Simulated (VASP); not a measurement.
Set up this calculation in VASP 6.6.1, as the native input.

```
Task                   : single point
Functional             : LDA
Potentials or basis    : VASP PAW LDA potentials, release 64 (Zr_sv, C)
Cutoff                 : 520 eV
k mesh                 : 16 × 16 × 16
Occupations            : fermi-dirac, width 0.15 eV
Spin                   : no spin polarisation
Dipole correction      : no
Further INCAR settings : ALGO = Fast; EDIFF = 1e-06; NBANDS = 15
```

The structure of ZrC lies in POSCAR:

```
ZrC
1.0
    0.0000000000      2.2165000000      2.2165000000
    2.2165000000      0.0000000000      2.2165000000
    2.2165000000      2.2165000000      0.0000000000
Zr C
1 1
Direct
    0.0000000000      0.0000000000      0.0000000000
    0.5000000000      0.5000000000      0.5000000000
```

The cell was built by a generator and isn't the measured one.

One way to write it, as run:

INCAR

```
ALGO = Fast
EDIFF = 1E-6
ENCUT = 520
GGA = CA
ISIF = 2
ISMEAR = -1
LASPH = T
LCHARG = F
LREAL = F
LWAVE = F
NBANDS = 15
NELM = 100
PREC = Accurate
SIGMA = 0.15
```

KPOINTS

```
k-points
0
Gamma
  16 16 16
```

Potentials or basis: VASP PAW LDA potentials, release 64 (Zr_sv, C).

Command:

```console
$ cat potpaw_LDA.64/Zr_sv/POTCAR potpaw_LDA.64/C/POTCAR > POTCAR
$ mpirun -np 1 vasp_std > vasp.out
```

Results of the run:

| Item | Value |
| --- | --- |
| Pressure | 45.8 GPa |
| Band gap on the k mesh | none (metal or under the smearing width) |

Caveat: the pressure on the cell as given is tens of GPa.

Wall time 32 s on 1 thread of AMD EPYC 9R45 96-Core Processor (Zen 5), with other jobs on the host, peak memory 0.13 GiB.
